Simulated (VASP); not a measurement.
# MoSeS (g.B) in VASP: single point with PBEsol+D3(BJ)

Aim: the single point of MoSeS (g.B) with PBEsol+D3(BJ).

All numbers are computed with VASP 6.6.1; they aren't measurements. Logs are shortened: lines on timing, memory, paths and dates and some standing lists are left out, and cuts for length are marked.

### 1 The cell of the first run

The cell holds a sheet with vacuum, 3 atoms: a = 3.176 Å, b = 3.176 Å, c = 30.200 Å, α = 90.00°, β = 90.00°, γ = 120.00°.

### 2 Single point, PBEsol+D3(BJ)

The input, INCAR:

```
  ALGO = Normal
  DIPOL = 0.5 0.5 0.284
  EDIFF = 1E-6
  ENCUT = 400
  GGA = PS
  GGA_COMPAT = False
  IDIPOL = 3
  ISIF = 2
  ISMEAR = 0
  IVDW = 12
  LASPH = True
  LCHARG = True
  LDIPOL = True
  LELF = True
  LREAL = False
  LVACPOTAV = True
  LVHAR = True
  LWAVE = False
  NBANDS = 20
  NELM = 120
  NELMDL = -8
  PREC = Accurate
  SIGMA = 0.03
```

The input, KPOINTS:

```
k-points
0
Gamma
  12 12 1
```

The input, POSCAR:

```
MoSeS
1.0
    3.1756121364      0.0000000000      0.0000000000
   -1.5878060682      2.7501607827      0.0000000000
    0.0000000000      0.0000000000     30.1999999990
S Mo Se
1 1 1
Direct
    0.6666666667      0.3333333333      0.2313793509
    0.3333333333      0.6666666667      0.2820871749
    0.6666666667      0.3333333333      0.3385202292
```

Potentials or basis: VASP PAW PBE potentials, release 64 (S, Mo_sv, Se).

The run is started by

```
$ cat potpaw_PBE.64/S/POTCAR potpaw_PBE.64/Mo_sv/POTCAR potpaw_PBE.64/Se/POTCAR > POTCAR
$ mpirun -np 1 vasp_std > vasp.out
```

OUTCAR:

```text
EDIFF = 1E-6
   ENCUT = 400
   GGA = PS
   ISIF = 2
   ISMEAR = 0
   IVDW = 12
   LASPH = True
   LREAL = False
   NELM = 120
   NELMDL = -8
   PREC = Accurate
 IVDW          = 12

 ion  position               nearest neighbor table
   1  0.667  0.333  0.231-   2 2.39   2 2.39   2 2.39
   2  0.333  0.667  0.282-   1 2.39   1 2.39   1 2.39   3 2.50   3 2.50   3 2.50
   3  0.667  0.333  0.339-   2 2.50   2 2.50   2 2.50

  LATTYP: Found a hexagonal cell.
 ALAT       =     3.1756121364
 C/A-ratio  =     9.5099775104

  Lattice vectors:

 A1 = (   3.1756121364,   0.0000000000,   0.0000000000)
 A2 = (  -1.5878060682,   2.7501607827,   0.0000000000)
 A3 = (   0.0000000000,   0.0000000000,  30.1999999990)

Analysis of symmetry for initial positions (statically):
=====================================================================
 Subroutine PRICEL returns:
 Original cell was already a primitive cell.

 Routine SETGRP: Setting up the symmetry group for a
 hexagonal supercell.

 Subroutine GETGRP returns: Found  6 space group operations
 (whereof  6 operations were pure point group operations)
 out of a pool of 24 trial point group operations.

The static configuration has the point symmetry C_3v.

Analysis of symmetry for dynamics (positions and initial velocities):
=====================================================================
 Subroutine PRICEL returns:
 Original cell was already a primitive cell.

 Routine SETGRP: Setting up the symmetry group for a
 hexagonal supercell.

 Subroutine GETGRP returns: Found  6 space group operations
 (whereof  6 operations were pure point group operations)
 out of a pool of 24 trial point group operations.

The dynamic configuration has the point symmetry C_3v.

 Subroutine INISYM returns: Found  6 space group operations
 (whereof  6 operations are pure point group operations),
 and found     1 'primitive' translations

----------------------------------------------------------------------------------------

                                     Primitive cell

  volume of cell :     263.7500

  direct lattice vectors                    reciprocal lattice vectors
     3.175612136  0.000000000  0.000000000     0.314899918  0.181807552  0.000000000
    -1.587806068  2.750160783  0.000000000     0.000000000  0.363615104  0.000000000
     0.000000000  0.000000000 30.199999999     0.000000000  0.000000000  0.033112583

  length of vectors
     3.175612136  3.175612136 30.199999999     0.363615104  0.363615104  0.033112583

  position of ions in fractional coordinates (direct lattice)
     0.666666667  0.333333333  0.231379351
     0.333333333  0.666666667  0.282087175
     0.666666667  0.333333333  0.338520229

  ion indices of the primitive-cell ions
   primitive index   ion index
                 1           1
                 2           2
                 3           3

----------------------------------------------------------------------------------------

 KPOINTS: k-points

Automatic generation of k-mesh.
 Grid dimensions read from file:
 generate k-points for:   12   12    1

 Generating k-lattice:

  Cartesian coordinates                     Fractional coordinates (reciprocal lattice)
     0.026241660  0.015150629  0.000000000     0.083333333  0.000000000  0.000000000
     0.000000000  0.030301259  0.000000000     0.000000000  0.083333333  0.000000000
     0.000000000  0.000000000  0.033112583     0.000000000  0.000000000  1.000000000

  Length of vectors
     0.030301259  0.030301259  0.033112583

  Shift w.r.t. Gamma in fractional coordinates (k-lattice)
     0.000000000  0.000000000  0.000000000

 Subroutine IBZKPT returns following result:
 ===========================================

 Found     19 irreducible k-points:

 Following reciprocal coordinates:
            Coordinates               Weight
  0.000000  0.000000  0.000000      1.000000
  0.083333 -0.000000  0.000000      6.000000
  0.166667 -0.000000  0.000000      6.000000
  0.250000 -0.000000  0.000000      6.000000
  0.333333 -0.000000  0.000000      6.000000
  0.416667 -0.000000  0.000000      6.000000
[... 11 lines left out ...]
  0.333333  0.250000  0.000000     12.000000
  0.333333  0.333333  0.000000      2.000000
   k-points           NKPTS =     19   k-points in BZ     NKDIM =     19   number of bands    NBANDS=     20
   number of dos      NEDOS =    301   number of ions     NIONS =      3
   total plane-waves  NPLWV = 115200
   dimension x,y,z NGX =    24 NGY =   24 NGZ =  200
   dimension x,y,z NGXF=    48 NGYF=   48 NGZF=  400
   ions per type =               1   1   1
   NGX,Y,Z   is equivalent  to a cutoff of  12.56, 12.56, 11.01 a.u.
   NGXF,Y,Z  is equivalent  to a cutoff of  25.13, 25.13, 22.02 a.u.
 SYSTEM =  unknown system
   PREC   = accura    normal or accurate (medium, high low for compatibility)
   ISTART =      0    job   : 0-new  1-cont  2-samecut
   ICHARG =      2    charge: 1-file 2-atom 10-const
   ISPIN  =      1    spin polarized calculation?
   LNONCOLLINEAR =      F non collinear calculations
   LSORBIT =      F    spin-orbit coupling
   LASPH  =      T    aspherical Exc in radial PAW
   ENCUT  =  400.0 eV  29.40 Ry    5.42 a.u.   5.18  5.18 49.25*2*pi/ulx,y,z
   NELM   =    120;   NELMIN=  2; NELMDL= -8     # of ELM steps
   EDIFF  = 0.1E-05   stopping-criterion for ELM
   LREAL  =      F    real-space projection
   EDIFFG = 0.1E-04   stopping-criterion for IOM
   NSW    =      0    number of steps for IOM
   IBRION =     -1    ionic relax: 0-MD 1-quasi-New 2-CG
   NFREE  =      0    steps in history (QN), initial steepest desc. (CG)
   ISIF   =      2    stress and relaxation
   ISYM   =      2    0-nonsym 1-usesym 2-fastsym
   POTIM  = 0.5000    time-step for ionic-motion
   TEBEG  =    0.0;   TEEND  =   0.0 temperature during run
   PSTRESS=    0.0 pullay stress
   NELECT =      26.0000    total number of electrons
   NUPDOWN=      -1.0000    fix difference up-down
   EMIN   =  10.00;   EMAX   =-10.00  energy-range for DOS
   EFERMI =   0.00;   METHOD = LEGACY
   ISMEAR =     0;   SIGMA  =   0.03  broadening in eV -4-tet -1-fermi 0-gaus
   EFERMI_NEDOS =   21; number of points for ismear=-14 and -15
   IALGO  =     38    algorithm
   IMIX   =      4    mixing-type and parameters
     AMIX     =   0.40;   BMIX     =  1.00
     AMIX_MAG =   1.60;   BMIX_MAG =  1.00
  volume/ion in A,a.u.               =      87.92       593.29
  Fermi-wavevector in a.u.,A,eV,Ry     =   0.756255  1.429115  7.781473  0.571922
  Thomas-Fermi vector in A             =   1.854335
   LORBIT       =      0    0 simple, 1 ext, 2 COOP (PROOUT), +10 PAW based schemes
   GGA     = PS    functional components
   LHFCALC =     F    Hartree Fock is set to
   AEXX    =    0.0000 exact exchange contribution
   IVDW    =    12    specifies the selected vdW correction
   LEPSILON=     F    determine dielectric tensor
   LRPA    =     F    only Hartree local field effects (RPA)
 non-spin polarized calculation
 Gauss-broadening in eV      SIGMA  =   0.03
  energy-cutoff  :      400.00
  volume of cell :      263.75
 maximum number of plane-waves:      4823
 NGX is ok and might be reduce to    24
   NGX = 11   NGY = 11   NGZ = 99

 number of electron      26.0000000 magnetization

 dipolmoment           0.000000      0.000000     -0.034233 electrons x Angstroem

 Free energy of the ion-electron system (eV)
  ---------------------------------------------------
  ext. energy  EPLUGINS =         0.00000000
  ---------------------------------------------------
  free energy    TOTEN  =       -22.47256911 eV

  energy without entropy =      -22.47256911  energy(sigma->0) =      -22.47256911

 E-fermi :  -2.8793     XC(G=0):  -2.6623

 val. band max:       -3.0591098918   @ k =   0.3333   0.3333   0.0000
 cond. band min:      -1.3383375742   @ k =   0.1667   0.1667   0.0000
 fundamental gap:      1.7207723176
 Fermi energy:        -2.8792935745

 k-point     1 :       0.0000    0.0000    0.0000
  band No.  band energies     occupation
      1     -63.6951      2.00000
      2     -37.9341      2.00000
      3     -37.6583      2.00000
      4     -37.6583      2.00000
      5     -17.5273      2.00000
      6     -16.1492      2.00000
[... 12 lines left out ...]
     19       2.4258      0.00000
     20       2.5819      0.00000

 k-point     2 :       0.0833   -0.0000    0.0000
  band No.  band energies     occupation
      1     -63.6924      2.00000
      2     -37.9287      2.00000
      3     -37.6848      2.00000
      4     -37.6643      2.00000
      5     -17.4192      2.00000
      6     -16.0950      2.00000
[... 12 lines left out ...]
     19       2.5753      0.00000
     20       2.7383      0.00000

 k-point     3 :       0.1667   -0.0000    0.0000
  band No.  band energies     occupation
      1     -63.6852      2.00000
      2     -37.9138      2.00000
      3     -37.7571      2.00000
      4     -37.6807      2.00000
      5     -17.1095      2.00000
      6     -15.9406      2.00000
[... 12 lines left out ...]
     19       2.9916      0.00000
     20       3.1443      0.00000

 k-point     4 :       0.2500   -0.0000    0.0000
  band No.  band energies     occupation
      1     -63.6754      2.00000
      2     -37.8936      2.00000
      3     -37.8547      2.00000
      4     -37.7032      2.00000
      5     -16.6439      2.00000
      6     -15.7119      2.00000
[... 314 lines left out ...]
 k-point    18 :       0.3333    0.2500    0.0000
  band No.  band energies     occupation
      1     -63.6519      2.00000
      2     -37.9788      2.00000
      3     -37.8601      2.00000
      4     -37.8454      2.00000
      5     -15.2659      2.00000
      6     -14.9998      2.00000
[... 12 lines left out ...]
     19       4.9329      0.00000
     20       6.0280      0.00000

 k-point    19 :       0.3333    0.3333    0.0000
  band No.  band energies     occupation
      1     -63.6506      2.00000
      2     -37.9495      2.00000
      3     -37.9053      2.00000
      4     -37.8427      2.00000
      5     -15.1806      2.00000
      6     -14.9414      2.00000
[... 12 lines left out ...]
     19       4.1197      0.00000
     20       6.4028      0.00000

------------------------ aborting loop because EDIFF is reached ----------------------------------------

 Edisp (eV)   -0.81089

 E8    (eV) :    -0.5432

  FORCE on cell =-STRESS in cart. coord.  units (eV):
  Direction    XX          YY          ZZ          XY          YZ          ZX
  --------------------------------------------------------------------------------------
  -------------------------------------------------------------------------------------
  Total      -0.04089    -0.04089    -0.02870     0.00000    -0.00000     0.00000
  in kB      -0.24839    -0.24839    -0.17432     0.00000    -0.00000     0.00000
  external pressure =       -0.22 kB  Pullay stress =        0.00 kB

 VOLUME and BASIS-vectors are now :
 -----------------------------------------------------------------------------
  energy-cutoff  :      400.00
  volume of cell :      263.75
      direct lattice vectors                 reciprocal lattice vectors
     3.175612136  0.000000000  0.000000000     0.314899918  0.181807552  0.000000000
    -1.587806068  2.750160783  0.000000000     0.000000000  0.363615104  0.000000000
     0.000000000  0.000000000 30.199999999     0.000000000  0.000000000  0.033112583

 POSITION                                       TOTAL-FORCE (eV/Angst)
 -----------------------------------------------------------------------------------
      1.58781      0.91672      6.98766        -0.000000      0.000000     -0.002675
     -0.00000      1.83344      8.51903         0.000000     -0.000000     -0.046517
      1.58781      0.91672     10.22331        -0.000000      0.000000      0.049191
 -----------------------------------------------------------------------------------
    total drift:                                0.000000     -0.000000      0.000275

  FREE ENERGIE OF THE ION-ELECTRON SYSTEM (eV)
  ---------------------------------------------------
  free  energy   TOTEN  =       -23.2834587348 eV

  energy  without entropy=      -23.2834587348  energy(sigma->0) =      -23.28345873

 vacuum level on the upper side and lower side of the slab         2.223         2.932
```

Wall time 4.8 min (1 thread of AMD EPYC 7R43 (Zen 3), shared host); peak memory 0.29 GiB.

What came out:

```
Free energy                : -23.2835 eV
Largest force              : 0.049 eV/Å
Band gap on the k mesh     : 1.72 eV, indirect (least direct gap 1.80 eV)
Dispersion energy per atom : -0.270 eV
```

Forces in eV/Å, atoms in the order of the input:
```
S    0.000  0.000 -0.003
Mo   0.000  0.000 -0.047
Se   0.000  0.000  0.049
```

Caveat: the PAW data sets were made with another functional, which shifts forces and pressure a little.
